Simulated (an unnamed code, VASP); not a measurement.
# WS2 in two plane-wave programs

Aim: how closely do two programs agree when they are given the same cell, functional and k mesh? The cell is taken from a series of runs on this material, whose earlier steps may have relaxed, scaled, displaced or heated it; both programs get it as it stands. Other levels of theory on this material are compared in a session of their own.

Method: plane waves, with VASP 6.6.1 beside it; PBE, spin-orbit coupling, in the unnamed code.

## 1. Starting point

The cell holds 6 atoms: 2 W and 4 S. Cell: a = 3.157 Å, b = 3.157 Å, c = 42.800 Å, α = 90.0°, β = 90.0°, γ = 120.0°. Vacuum lies along c.

## 2. The unnamed code: single point, PBE, spin-orbit coupling

The unnamed code runs on its PAW fully relativistic soft_1 files.

A single point takes one fixed geometry, so differences don't come from the geometry; what else differs is listed under the comparison.

input.yaml

```yaml
crystal:
  lattice:
    - [3.1572592609, 0.0, 0.0]
    - [-1.5786296304, 2.7342667263, 0.0]
    - [0.0, 0.0, 42.8]
  atoms:
    - { symbol: W, position: [0.3333333333, 0.6666666667, 0.4224636502] }
    - { symbol: S, position: [0.6666666667, 0.3333333333, 0.459259862] }
    - { symbol: S, position: [0.6666666667, 0.3333333333, 0.3856234056] }
    - { symbol: W, position: [0.0, 0.0, 0.5775363498] }
    - { symbol: S, position: [0.6666666667, 0.3333333333, 0.6143765944] }
    - { symbol: S, position: [0.6666666667, 0.3333333333, 0.540740138] }
  periodic: [true, true, false]
kpoints:
  mp_grid: { grid: [9, 9, 1] }
  band_path:
    path:
      - [0.0, 0.0, 0.0]
      - [0.5, 0.0, 0.0]
      - [0.3333333333, 0.3333333333, 0.0]
      - [0.1666666667, 0.1666666667, 0.0]
    npoints: 1
hamiltonian:
  xc: pbe
  pseudopotentials: { kind: paw_fr, paw: { folder: soft_1 } }
scf:
  occupations: { method: fixed }
  n_extra_bands: 12
magnetization:
  noncollinear: true
  spin_orbit: true
output:
  eigenvalues: true
```

The run is started by

```bash
$ dft run input.yaml --threads 3 --pin off --max-ram 92160MiB --backend cuda --events-out ev --progress --plain --runs-dir out --devices 1 --max-vram 13GiB
```

Numbers of over 12 decimals in the logs are rounded to 6 here.

The program printed:

```text
scf.n_extra_bands = 12 over 52 filled bands (N_el = 52.0): the run solves 64 bands
GPUs: using 1 of 1 available (devices: 1).
Engine: dft, x86_64-unknown-linux-gnu
Pseudopotentials: kind: paw_fr
Pseudopotential: W, paw, valence charge 14, recommended cutoff 420 eV (normal), soft_1/W.paw
Pseudopotential: S, paw, valence charge 6, recommended cutoff 420 eV (normal), soft_1/S.paw
Functional definition: PBE
  parameter kappa = 0.804
  parameter beta = 0.066725
  exchange = pbe_x(kappa = kappa, mu = beta*pi^2/3)
  correlation = pbe_c(beta = beta)
non-collinear run that drives no moment, with spin-orbit: no starting moment large enough to seed its density (crystal.atoms[].spin), no starting occupations that ask for one, no magnetisation constraint and no magnetic field, so the semilocal B_xc is pinned to zero
device memory: the entry about to start is reckoned to put 7.1 GiB on a device that reports 70.6 GiB free (of which the cap on the GPU budget leaves the run 13.0 GiB)
GPU FFT provider: cuFFT
GPU libraries: cuBLAS 13.8.2, cuFFT 12.4.0, cuSOLVER 12.3.4
Crystal: 6 atoms, lattice volume = 369.483 Å³
Basis set: ecut = 420 eV, 7127 PW (Γ)
Bands: 64, of which v1, the nominal top of the filled ones, is band 52 counted from 1 (51 counted from 0)
Symmetry: 12 space group operations + 12 with time reversal
Magnetic group: BNS 164.86 (UNI 1316), of the structure as read, at distance tolerance 7.2e-5 Å
k-points: 12 of 81
Projection manifold: j_resolved (fully-relativistic pseudo-atomic orbitals)
Non-local potential: W, projectors of the file, resolved by j, l = 0: 3, l = 1: 4, l = 2: 4, l = 3: 2
Non-local potential: S, projectors of the file, resolved by j, l = 0: 2, l = 1: 4, l = 2: 2
PAW form: soft (Blöchl's): semilocal exchange-correlation on the pseudo side does not see the compensation charge
PAW one-centre angular grid: W, 590 points (default); XC on 64 Gauss nodes
PAW one-centre angular grid: S, 110 points (default); XC on 64 Gauss nodes
Initial density: superposition of atomic densities (neutral atoms: chi_scale 0, normalization atom)
Initial wavefunctions: pseudopotential atomic-orbital guess
GPU buffer pool allocated for 165888 grid points (all kernels)
GPU transforms: local potential and band sums: pruned to the plane-wave sphere, on 24×24×288
Functional: x = pbe(κ = 0.804, μ = 0.219515), c = pbe(β = 0.066725)
SCF iter   1: F=—  HF=-24435.139450 eV  |F-HF|=—  |Δ(HF+E_count)|=         —  Δρ=2.59e-2  dr2=2.87e0  dr2_m=0.00e0 (ungated)  ethr=3.10e-3  |M|=0.00e0 ∫|m|=0.00e0 μB  |m|>n=0.0e0 m-floor=0.0e0 τ_xc=0.0e0  β_m=0.30  ⟨swp⟩=7.4  Hψ=2488  notcnv=0  defer=90
preconditioner: auto → Resta (q_TF=auto, 1.968 Å⁻¹)  ε∞=2.7  [insulator: Δε(μ)=1.602 eV  Ē_g=8.820 eV  n_scr=26 (ndim 8)  ℏωp=11.6 eV  f_vac=0.682  ε∞_Penn≈2.7  vacuum switching on, ρ_ref=5.6e-3 e/Å³]
spin=Noncollinear: Resta preconditioning applied to the charge; magnetization (m_x, m_y, m_z) channels mix plain (no charge-response kernel on spin).
SCF iter   2: F=—  HF=-24434.538919 eV  |F-HF|=—  |Δ(HF+E_count)|=   6.01e-1  Δρ=1.51e-2  dr2=9.61e-1  dr2_m=0.00e0 (ungated)  ethr=3.10e-3  |M|=0.00e0 ∫|m|=0.00e0 μB  |m|>n=0.0e0 m-floor=0.0e0 τ_xc=0.0e0  β_m=0.45  ⟨swp⟩=3.5  Hψ=751  notcnv=0  defer=88
SCF iter   3: F=—  HF=-24434.283228 eV  |F-HF|=—  |Δ(HF+E_count)|=   2.56e-1  Δρ=6.96e-3  dr2=2.02e-1  dr2_m=0.00e0 (ungated)  ethr=1.85e-3  |M|=0.00e0 ∫|m|=0.00e0 μB  |m|>n=0.0e0 m-floor=0.0e0 τ_xc=0.0e0  β_m=0.45  ⟨swp⟩=4.0  Hψ=799  notcnv=0  defer=92
SCF iter   4: F=—  HF=-24434.253642 eV  |F-HF|=—  |Δ(HF+E_count)|=   2.96e-2  Δρ=2.39e-3  dr2=1.54e-2  dr2_m=0.00e0 (ungated)  ethr=3.88e-4  |M|=0.00e0 ∫|m|=0.00e0 μB  |m|>n=0.0e0 m-floor=0.0e0 τ_xc=0.0e0  β_m=0.66  ⟨swp⟩=3.4  Hψ=913  notcnv=0  defer=92
SCF iter   5: F=—  HF=-24434.253557 eV  |F-HF|=—  |Δ(HF+E_count)|=   8.48e-5  Δρ=3.43e-4  dr2=8.68e-4  dr2_m=0.00e0 (ungated)  ethr=2.96e-5  |M|=0.00e0 ∫|m|=0.00e0 μB  |m|>n=0.0e0 m-floor=0.0e0 τ_xc=0.0e0  β_m=0.68  ⟨swp⟩=3.7  Hψ=880  notcnv=0  defer=96
SCF iter   6: F=—  HF=-24434.253902 eV  |F-HF|=—  |Δ(HF+E_count)|=   3.45e-4  Δρ=2.12e-4  dr2=1.34e-3  dr2_m=0.00e0 (ungated)  ethr=1.67e-6  |M|=0.00e0 ∫|m|=0.00e0 μB  |m|>n=0.0e0 m-floor=0.0e0 τ_xc=0.0e0  β_m=0.68  ⟨swp⟩=4.5  Hψ=906  notcnv=0  defer=96
SCF iter   7: F=—  HF=-24434.253957 eV  |F-HF|=—  |Δ(HF+E_count)|=   5.48e-5  Δρ=8.66e-5  dr2=7.13e-5  dr2_m=0.00e0 (ungated)  ethr=1.67e-6  |M|=0.00e0 ∫|m|=0.00e0 μB  |m|>n=0.0e0 m-floor=0.0e0 τ_xc=0.0e0  β_m=0.77  ⟨swp⟩=2.8  Hψ=527  notcnv=0  defer=96
SCF iter   8: F=—  HF=-24434.254121 eV  |F-HF|=—  |Δ(HF+E_count)|=   1.64e-4  Δρ=1.96e-5  dr2=6.48e-6  dr2_m=0.00e0 (ungated)  ethr=1.37e-7  |M|=0.00e0 ∫|m|=0.00e0 μB  |m|>n=0.0e0 m-floor=0.0e0 τ_xc=0.0e0  β_m=0.85  ⟨swp⟩=3.1  Hψ=699  notcnv=0  defer=96
SCF iter   9: F=-24434.254123 eV  HF=-24434.254123 eV  |F-HF|=2.04e-8  |Δ(HF+E_count)|=   1.66e-6  Δρ=3.98e-6  dr2=7.30e-8  dr2_m=0.00e0 (ungated)  ethr=1.92e-10  |M|=0.00e0 ∫|m|=0.00e0 μB  |m|>n=0.0e0 m-floor=0.0e0 τ_xc=0.0e0  ⟨swp⟩=20.1  Hψ=3259  notcnv=0
SCF 1 converged in 9 iterations: F = -24434.254123 eV  dr2 = 7.30e-8
  greatest PAW one-centre occupation: 0.999 electrons in one spin orbital (limit 2), on the W atom at site 3 (counted from 0), in its partial waves of l = 0
concurrent solve slots: 2 of 3 are kept, ahead of what memory takes: no pass of the eigensolver takes more rounds on 2
device memory: the entry about to start is reckoned to put 2.9 GiB on a device that reports 70.6 GiB free (of which the cap on the GPU budget leaves the run 13.0 GiB)
NSCF: frozen V_eff on 4 k-points
SCF converged after 9 iterations
Magnetization: |M| = 0.0000 μB,  M = (+0.0000, +0.0000, +0.0000) μB
Absolute magnetization: 0.0000 μB (∫|m|)
  site 0: m = (+0.0000, +0.0000, +0.0000) μB, |m| = 0.0000 μB  (R = 0.99 Å)
  site 1: m = (+0.0000, +0.0000, +0.0000) μB, |m| = 0.0000 μB  (R = 0.99 Å)
  site 2: m = (+0.0000, +0.0000, +0.0000) μB, |m| = 0.0000 μB  (R = 0.99 Å)
  site 3: m = (+0.0000, +0.0000, +0.0000) μB, |m| = 0.0000 μB  (R = 0.99 Å)
  site 4: m = (+0.0000, +0.0000, +0.0000) μB, |m| = 0.0000 μB  (R = 0.99 Å)
  site 5: m = (+0.0000, +0.0000, +0.0000) μB, |m| = 0.0000 μB  (R = 0.99 Å)
Free energy (F): -24434.254123 eV
Harris-Foulkes:  -24434.254123 eV  (|F-HF|=2.04e-8)
Internal energy: -24434.254123 eV  (E = F + TS)
E sigma→0 (E₀):  -24434.254123 eV
Fermi energy:    -5.459652 eV
--- Per-component energies (eV) ---
  E_band       = -1250.445829
  E_kinetic    = 1268.106680
  E_local      = -191867.807361  (includes V_loc(G=0)·N_el)
  E_nonlocal   = 80.685072
  E_hartree    = 95212.232315
  E_xc         = -891.657321
  E_vxc        = -794.541557  (∫ρ·V_xc dr)
  E_paw        = -19631.206730  (= ΣΔE_a)
  E_vpaw       = -361.327529  (= ΣTr[D̂ρ^β])
  E_aug_tail   = 0.000308  (compensation charges beyond the density's cutoff)
  E_ewald      = 91395.392914
  E_smearing   = -0.000000  (= −TS)
  E_closure    = -0.000000  (closes the sum)
  Σ components = -24434.254123   (vs F -24434.254123, Δ=0.00e0)
--- Band table (eV; the first three rows and the last of 12) ---
  k-point 0: bands = [... 48 lower, -5.9755, -5.9755, -5.4597, -5.4597, -2.8377, -2.8377, -2.8197, -2.8197, ... 8 higher]
  k-point 1: bands = [... 48 lower, -6.0421, -6.0421, -5.6405, -5.6405, -3.2121, -3.2121, -3.0710, -3.0710, ... 8 higher]
  k-point 2: bands = [... 48 lower, -6.4662, -6.4662, -6.2950, -6.2950, -3.6368, -3.6368, -3.3189, -3.3189, ... 8 higher]
  k-point 11: bands = [... 48 lower, -5.8886, -5.8886, -5.4704, -5.4704, -3.7996, -3.7996, -3.7631, -3.7631, ... 8 higher]
```

Wall time 9.7 s (1 × NVIDIA H100 80GB HBM3 (shared by up to 6 runs) with 3 threads of AMD EPYC 7R13 (Zen 3), shared host); peak memory 1 GiB.

## 3. VASP: single point, PBE, spin-orbit coupling

The same cell, functional and mesh now go to VASP, with its own data sets.

Lines of VASP's logs that name or quote its potential files are left out.

INCAR

```
SYSTEM = WS2
PREC = Accurate
ENCUT = 520
EDIFF = 1E-06
NELM = 200
ISMEAR = 0
SIGMA = 0.01
LREAL = .FALSE.
ALGO = Normal
GGA = PE
LNONCOLLINEAR = .TRUE.
MAGMOM = 0 0 0 0 0 0 0 0 0 0 0 0 0 0 0 0 0 0
NBANDS = 48
GGA_COMPAT = .FALSE.
LASPH = .TRUE.
LSORBIT = .TRUE.
LMAXMIX = 4
LORBIT = 11
LWAVE = .FALSE.
LCHARG = .FALSE.
ISIF = 2
LDIPOL = .TRUE.
IDIPOL = 3
DIPOL = 0.5 0.5 0.5
LVHAR = .TRUE.
EFERMI = MIDGAP
NELMDL = -8
KPAR = 2
```

POSCAR

```
WS2
1.0
    3.1572592609      0.0000000000      0.0000000000
   -1.5786296304      2.7342667263      0.0000000000
    0.0000000000      0.0000000000     42.8000000000
W S
2 4
Direct
    0.3333333334      0.6666666667      0.4224636502
    0.0000000000      0.0000000001      0.5775363498
    0.6666666667      0.3333333334      0.4592598620
    0.6666666667      0.3333333334      0.3856234056
    0.6666666667      0.3333333334      0.6143765944
    0.6666666667      0.3333333334      0.5407401380
```

KPOINTS

```
Automatic mesh
0
Gamma
9 9 1
0 0 0
```

Potentials, in the order of the species: W and S (PBE family, release 64).

The run is started by

```bash
$ mpirun -np 2 vasp_ncl
```

The program printed:

```text
[banner, memory and clock lines left out]
running    2 mpi-ranks, on    1 nodes
 distrk:  each k-point on    1 cores,    2 groups
 distr:  one band on    1 cores,    1 groups

 POSCAR found type information on POSCAR W S
 POSCAR found :  2 types and       6 ions
 LDA part: xc-table for (Slater+PW92), standard interpolation
 POSCAR, INCAR and KPOINTS ok, starting setup
 FFT: planning ... GRIDC
 FFT: planning ... GRID_SOFT
 FFT: planning ... GRID
 WAVECAR not read
 entering main loop
       N       E                     dE             d eps       ncg     rms          rms(c)
DAV:   1     0.298101749052E+03    0.29810E+03   -0.12346E+04  1184   0.112E+03
DAV:   2    -0.307815956961E+01   -0.30118E+03   -0.28748E+03  1736   0.230E+02
DAV:   3    -0.490008667653E+02   -0.45923E+02   -0.45575E+02  1392   0.993E+01
DAV:   4    -0.504909205391E+02   -0.14901E+01   -0.14795E+01  1576   0.213E+01
DAV:   5    -0.505381347968E+02   -0.47214E-01   -0.47078E-01  1712   0.347E+00
DAV:   6    -0.505393476901E+02   -0.12129E-02   -0.12117E-02  1632   0.601E-01
DAV:   7    -0.505394072361E+02   -0.59546E-04   -0.59528E-04  1760   0.113E-01
DAV:   8    -0.505394088685E+02   -0.16324E-05   -0.16312E-05  1536   0.181E-02    0.399E+01
DAV:   9    -0.481390958731E+02    0.24003E+01   -0.10787E+01  1640   0.166E+01    0.183E+01
DAV:  10    -0.478434336450E+02    0.29566E+00   -0.33061E+00  1456   0.109E+01    0.891E+00
DAV:  11    -0.477209896741E+02    0.12244E+00   -0.42751E-01  1480   0.413E+00    0.167E+00
DAV:  12    -0.477128357151E+02    0.81540E-02   -0.84455E-02  1536   0.156E+00    0.698E-01
DAV:  13    -0.477110276849E+02    0.18080E-02   -0.10211E-02  1496   0.619E-01    0.409E-01
DAV:  14    -0.477103191952E+02    0.70849E-03   -0.33778E-03  1608   0.291E-01    0.314E-01
[...]
DAV:  23    -0.477104523457E+02   -0.23951E-04   -0.62868E-07   920   0.356E-03    0.513E-03
DAV:  24    -0.477104843842E+02   -0.32039E-04   -0.11494E-06  1000   0.367E-03    0.208E-03
DAV:  25    -0.477104900299E+02   -0.56458E-05   -0.11080E-07   848   0.157E-03    0.234E-03
DAV:  26    -0.477104999104E+02   -0.98805E-05   -0.17586E-07   880   0.123E-03    0.160E-03
DAV:  27    -0.477105066404E+02   -0.67300E-05   -0.16187E-07   864   0.113E-03    0.738E-04
DAV:  28    -0.477105077194E+02   -0.10790E-05   -0.15845E-08   696   0.540E-04    0.497E-04
DAV:  29    -0.477105093187E+02   -0.15993E-05   -0.32802E-08   784   0.477E-04    0.351E-04
DAV:  30    -0.477105101305E+02   -0.81181E-06   -0.16124E-08   728   0.350E-04
   1 F= -.47710510E+02 E0= -.47710510E+02  d E =0.000000E+00  mag=    -0.0000    -0.0000    -0.0000
```

(Part 1 of 2 ends here.)

[Lines on the potential files, build, host, timing and source positions are cut from VASP's logs without a mark.]

[Logs are printed without paths, hosts, clocks, repeated set-up lines and the standing remarks that a program may print on its own settings, such as how far it seeks lower states.]

[Hosts, paths, dates, database ids (printed as entryN), source tags and the programs' standing remarks are cut or masked in the printed files.]

[VASP runs that did not converge can be left out without a line of their own.]
